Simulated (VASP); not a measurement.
Calculation: r2SCAN meta-GGA, VASP's PBE PAW potentials (set 64) (plane waves; VASP).

VASP ran on this input.

**INCAR**
```
# general
SYSTEM  = HgBr2
PREC    = Accurate
ENCUT   = 400
LREAL   = F
LASPH   = T

# electronic loop
EDIFF   = 1E-6
NELM    = 100
ALGO    = Normal
LMAXMIX = 6
LMIXTAU = T

# smearing
ISMEAR  = 0
SIGMA   = 0.05

# functional
METAGGA = R2SCAN

# ions
IBRION  = 2
NSW     = 60
ISIF    = 3
EDIFFG  = -0.02

# output
LWAVE   = F
LCHARG  = F
```

### POSCAR
```
HgBr2
1
    2.2965312164    -3.4445601445     0.0000000000
    2.2965312164     3.4445601445     0.0000000000
    0.0000000000     0.0000000000    13.0147507895
Hg Br
2 4
Direct
  0.6432847130   0.3567152870   0.8328517810
  0.3567152870   0.6432847130   0.3328517810
  0.6273426099   0.3726573901   0.4600345445
  0.3726573901   0.6273426099   0.9600345445
  0.9171358735   0.0828641265   0.7071136746
  0.0828641265   0.9171358735   0.2071136746
```

KPOINTS:
```
Regular mesh
0
Gamma
 5 5 2
0 0 0
```

POTCAR, in this order: Hg Br (PBE.64 set). Program: vasp_std.

The resulting files:

OSZICAR:
```
       N       E                     dE             d eps       ncg     rms          rms(c)
DAV:   1     0.192711353473E+03    0.19271E+03   -0.20428E+04  1124   0.120E+03
DAV:   2    -0.144516983475E+03   -0.33723E+03   -0.32961E+03  1390   0.289E+02
DAV:   3    -0.169670409213E+03   -0.25153E+02   -0.25044E+02  1305   0.807E+01
DAV:   4    -0.169952465855E+03   -0.28206E+00   -0.28185E+00  1207   0.921E+00
DAV:   5    -0.169956435623E+03   -0.39698E-02   -0.39676E-02  1347   0.100E+00    0.118E+01
DAV:   6    -0.162657243574E+03    0.72992E+01   -0.72160E+00  1322   0.322E+01    0.127E+01
DAV:   7    -0.161538115664E+03    0.11191E+01   -0.73344E-01  1221   0.528E+00    0.987E+00
DAV:   8    -0.161106706389E+03    0.43141E+00   -0.17414E-01  1235   0.315E+00    0.304E+00
DAV:   9    -0.155740325330E+03    0.53664E+01   -0.10284E+00  1116   0.593E+00    0.127E+00
DAV:  10    -0.155691399820E+03    0.48926E-01   -0.93607E-02  1158   0.205E+00    0.119E+00
DAV:  11    -0.155581796392E+03    0.10960E+00   -0.10238E-02  1336   0.699E-01    0.102E+00
DAV:  12    -0.155182782140E+03    0.39901E+00   -0.16723E-01  1123   0.298E+00    0.600E-01
DAV:  13    -0.154867995396E+03    0.31479E+00   -0.10530E-01  1179   0.268E+00    0.400E-01
DAV:  14    -0.154859619293E+03    0.83761E-02   -0.65370E-03  1291   0.673E-01    0.385E-01
DAV:  15    -0.154851437631E+03    0.81817E-02   -0.12652E-02  1144   0.106E+00    0.285E-01
DAV:  16    -0.155007094191E+03   -0.15566E+00   -0.94376E-02  1116   0.207E+00    0.250E-01
DAV:  17    -0.154984175929E+03    0.22918E-01   -0.13977E-02  1116   0.978E-01    0.140E-01
DAV:  18    -0.155006153574E+03   -0.21978E-01   -0.45818E-03  1116   0.604E-01    0.107E-01
DAV:  19    -0.155054708987E+03   -0.48555E-01   -0.15618E-02  1116   0.985E-01    0.664E-02
DAV:  20    -0.155056770263E+03   -0.20613E-02   -0.87953E-04  1249   0.224E-01    0.660E-02
DAV:  21    -0.155057654439E+03   -0.88418E-03   -0.18762E-04  1235   0.108E-01    0.535E-02
DAV:  22    -0.155057888640E+03   -0.23420E-03   -0.19206E-04  1186   0.109E-01    0.179E-02
DAV:  23    -0.155058177888E+03   -0.28925E-03   -0.68307E-05  1179   0.636E-02    0.826E-03
DAV:  24    -0.155058224434E+03   -0.46546E-04   -0.12622E-05  1284   0.295E-02    0.629E-03
DAV:  25    -0.155058279861E+03   -0.55427E-04   -0.33226E-05  1179   0.472E-02    0.825E-03
DAV:  26    -0.155058289602E+03   -0.97412E-05   -0.79623E-06  1084   0.226E-02    0.676E-03
DAV:  27    -0.155058289944E+03   -0.34210E-06   -0.23547E-06   960   0.133E-02
   1 F= -.15505829E+03 E0= -.15505829E+03  d E =-.155058E+03
       N       E                     dE             d eps       ncg     rms          rms(c)
DAV:   1    -0.155058764271E+03   -0.47467E-03   -0.40197E-02  1123   0.114E+00    0.155E-01
DAV:   2    -0.155058553935E+03    0.21034E-03   -0.13236E-03  1200   0.267E-01    0.811E-02
DAV:   3    -0.155058548856E+03    0.50790E-05   -0.10705E-04  1242   0.682E-02    0.558E-02
DAV:   4    -0.155058522178E+03    0.26678E-04   -0.74348E-05  1186   0.590E-02    0.118E-02
DAV:   5    -0.155058537502E+03   -0.15323E-04   -0.40979E-05  1158   0.498E-02    0.635E-03
DAV:   6    -0.155058549600E+03   -0.12098E-04   -0.12831E-05  1172   0.261E-02    0.465E-03
DAV:   7    -0.155058551436E+03   -0.18363E-05   -0.26272E-06   957   0.125E-02    0.173E-03
DAV:   8    -0.155058552220E+03   -0.78429E-06   -0.11146E-06   747   0.765E-03
   2 F= -.15505855E+03 E0= -.15505855E+03  d E =-.262276E-03
       N       E                     dE             d eps       ncg     rms          rms(c)
DAV:   1    -0.155058724632E+03   -0.17320E-03   -0.21120E-02  1123   0.828E-01    0.113E-01
DAV:   2    -0.155058614061E+03    0.11057E-03   -0.69323E-04  1200   0.194E-01    0.583E-02
DAV:   3    -0.155058610622E+03    0.34391E-05   -0.56499E-05  1235   0.496E-02    0.401E-02
DAV:   4    -0.155058596702E+03    0.13920E-04   -0.39702E-05  1151   0.432E-02    0.874E-03
DAV:   5    -0.155058605537E+03   -0.88347E-05   -0.22042E-05  1144   0.370E-02    0.453E-03
DAV:   6    -0.155058611879E+03   -0.63420E-05   -0.78112E-06  1172   0.208E-02    0.351E-03
DAV:   7    -0.155058613722E+03   -0.18431E-05   -0.12008E-06   775   0.865E-03    0.145E-03
DAV:   8    -0.155058613815E+03   -0.93316E-07   -0.36705E-07   733   0.428E-03
   3 F= -.15505861E+03 E0= -.15505861E+03  d E =-.323871E-03
       N       E                     dE             d eps       ncg     rms          rms(c)
DAV:   1    -0.155058984913E+03   -0.37119E-03   -0.18122E-02  1130   0.801E-01    0.120E-01
DAV:   2    -0.155058788243E+03    0.19667E-03   -0.62750E-04  1186   0.198E-01    0.461E-02
DAV:   3    -0.155058764260E+03    0.23983E-04   -0.66928E-05  1256   0.528E-02    0.361E-02
DAV:   4    -0.155058750678E+03    0.13582E-04   -0.39249E-05  1165   0.419E-02    0.119E-02
DAV:   5    -0.155058771333E+03   -0.20655E-04   -0.21988E-05  1144   0.361E-02    0.419E-03
DAV:   6    -0.155058774574E+03   -0.32413E-05   -0.24084E-06   782   0.112E-02    0.179E-03
DAV:   7    -0.155058775601E+03   -0.10264E-05   -0.57993E-07   747   0.556E-03    0.115E-03
DAV:   8    -0.155058775672E+03   -0.70929E-07   -0.17952E-07   642   0.307E-03
   4 F= -.15505878E+03 E0= -.15505878E+03  d E =-.161856E-03
       N       E                     dE             d eps       ncg     rms          rms(c)
DAV:   1    -0.155061022052E+03   -0.22465E-02   -0.16305E-01  1116   0.240E+00    0.363E-01
DAV:   2    -0.155059244131E+03    0.17779E-02   -0.56395E-03  1172   0.596E-01    0.138E-01
DAV:   3    -0.155059039852E+03    0.20428E-03   -0.60008E-04  1242   0.158E-01    0.108E-01
DAV:   4    -0.155058922977E+03    0.11688E-03   -0.34325E-04  1158   0.124E-01    0.364E-02
DAV:   5    -0.155059108964E+03   -0.18599E-03   -0.20288E-04  1130   0.109E-01    0.122E-02
DAV:   6    -0.155059142350E+03   -0.33387E-04   -0.24473E-05  1200   0.352E-02    0.558E-03
DAV:   7    -0.155059151735E+03   -0.93850E-05   -0.37950E-06  1042   0.145E-02    0.351E-03
DAV:   8    -0.155059152222E+03   -0.48649E-06   -0.86309E-07   789   0.719E-03
   5 F= -.15505915E+03 E0= -.15505915E+03  d E =-.538406E-03
```

**OUTCAR**
```
------------------------ aborting loop because EDIFF is reached ----------------------------------------
  FORCE on cell =-STRESS in cart. coord.  units (eV):
  Direction    XX          YY          ZZ          XY          YZ          ZX
  --------------------------------------------------------------------------------------
  Total        0.0631799      0.0907474      0.0457852      0.0000000      0.0000000      0.0000000
  in kB        0.4907394      0.7048661      0.3556291      0.0000000      0.0000000      0.0000000
  external PRESSURE =       0.5170782 kB  Pullay stress =       0.0000000 kB
  volume of cell :      206.27
      direct lattice vectors                 reciprocal lattice vectors
     2.302673813 -3.452843384  0.000000000     0.217138874 -0.144808190  0.000000000
     2.302673813  3.452843384  0.000000000     0.217138874  0.144808190  0.000000000
     0.000000000  0.000000000 12.971763035     0.000000000  0.000000000  0.077090523
 POSITION                                       TOTAL-FORCE (eV/Angst)
 -----------------------------------------------------------------------------------
      2.30267     -0.99238     10.80352         0.000000     -0.014656     -0.001879
      2.30267      0.99238      4.31764         0.000000      0.014656     -0.001879
      2.30267     -0.87278      5.96544         0.000000      0.013821      0.012264
      2.30267      0.87278     12.45132         0.000000     -0.013821      0.012264
      2.30267     -2.88008      9.17457         0.000000     -0.009009     -0.010385
      2.30267      2.88008      2.68868         0.000000      0.009009     -0.010385
 -----------------------------------------------------------------------------------
    total drift:                                0.000000     -0.000000      0.000013
  FREE ENERGIE OF THE ION-ELECTRON SYSTEM (eV)
  ---------------------------------------------------
  free  energy   TOTEN  =      -155.0591522217 eV

  energy  without entropy=     -155.0591522217  energy(sigma->0) =     -155.05915222

 reached required accuracy - stopping structural energy minimisation
```
(Selected blocks of OUTCAR.)

File CONTCAR:
```
HgBr2
   1.00000000000000
     2.3026738131800055   -3.4528433844618425    0.0000000000000000
     2.3026738131800055    3.4528433844618425    0.0000000000000000
     0.0000000000000000    0.0000000000000000   12.9717630345903849
  Hg              Br
     2     4
Direct
     0.6437052844909434    0.3562947155090565    0.8328489842478908
     0.3562947155090565    0.6437052844909434    0.3328489842478908
     0.6263853320043017    0.3736146679956983    0.4598789569465449
     0.3736146679956983    0.6263853320043017    0.9598789569465450
     0.9170590312361862    0.0829409687638139    0.7072720589055661
     0.0829409687638139    0.9170590312361862    0.2072720589055661
```

The compound is HgBr2 in the sg36 structure. This run relaxes it. Symmetry was kept, so distortions that lower it aren't found. The start is the result of an earlier pass.
